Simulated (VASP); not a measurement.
VASP runs on Mg3Sb2 (space group P-3m1) share one base input (PBEsol GGA, plane waves, VASP's PBE PAW potentials (set 64)) and change the settings named in each case.

KPOINTS:
```
Automatic
0
Gamma
4 4 3
0 0 0
```

INCAR:
```
LMAXMIX=4   # l cut-off of mixed one-centre charges
SYSTEM=Mg3Sb2
ISIF=2
NELM=100
LWAVE=.FALSE.
PREC=Accurate
ISMEAR=-1
LREAL=.FALSE.   # projection in real space or not
LCHARG=.FALSE.
GGA=PS   # PBEsol
EDIFF=1E-6
ALGO=Normal
ENCUT=300   # plane-wave cut-off (eV)
LASPH=.TRUE.   # aspherical one-centre terms
SIGMA=0.02   # width (eV)
```

POSCAR:
```
Mg3Sb2
1
    2.2800000000    -3.9490760000     0.0000000000
    2.2800000000     3.9490760000     0.0000000000
    0.0000000000     0.0000000000     7.2300000000
Mg Sb
3 2
Direct
  0.0000000000   0.0000000000   0.0000000000
  0.3333330000   0.6666670000   0.6340000000
  0.6666670000   0.3333330000   0.3660000000
  0.3333330000   0.6666670000   0.2280000000
  0.6666670000   0.3333330000   0.7720000000
```

POTCAR, in this order: Mg Sb (PBE.64 set). Program: vasp_std.

```csv
change,E(σ→0) (eV/atom),pressure (GPa),largest force (eV/Å),−TS (eV)
base run,-3.2011,-0.13,0.124,-0.0001
"GGA removed, POTCAR Mg Sb (LDA.64 set)",-3.3817,-1.79,0.035,-0.0003
"GGA_COMPAT = .FALSE., LNONCOLLINEAR = .TRUE., LSORBIT = .TRUE., MAGMOM = 0.0 0.0 0.0 0.0 0.0 0.0 0.0 0.0 0.0 0.0 0.0 0.0 0.0 0.0 0.0, program vasp_ncl",-3.2247,-0.10,0.129,-0.0011
KPOINTS 3×3×2 Γ-centred mesh,-3.1438,…,…,…
```

**Question.** Some entries are withheld; supply them.

**Answer.** 
- KPOINTS 3×3×2 Γ-centred mesh, pressure (GPa): 0.06
- KPOINTS 3×3×2 Γ-centred mesh, largest force (eV/Å): 0.094
- KPOINTS 3×3×2 Γ-centred mesh, −TS (eV): -0.0005

Energies of different potentials or functionals have different zeros. Unless said otherwise, spin-orbit coupling is left out, though it shifts the bands of the heavy elements here.

Left out are runs that ran out of time, are held back, or changed the cell or the kind of run, fixed moments of cells without a moment, rows past the twelfth, gaps on odd meshes, pressures of charged cells and columns that move by less than the noise.

The structure is a typed Mg3Sb2 crystal (P-3m1). The cell was not relaxed at this level, forces remain on its atoms. The k-mesh is not converged: the coarser mesh moves the energy by more than spin-orbit coupling does and turns the sign of the pressure, so pressures this close to zero are not settled.
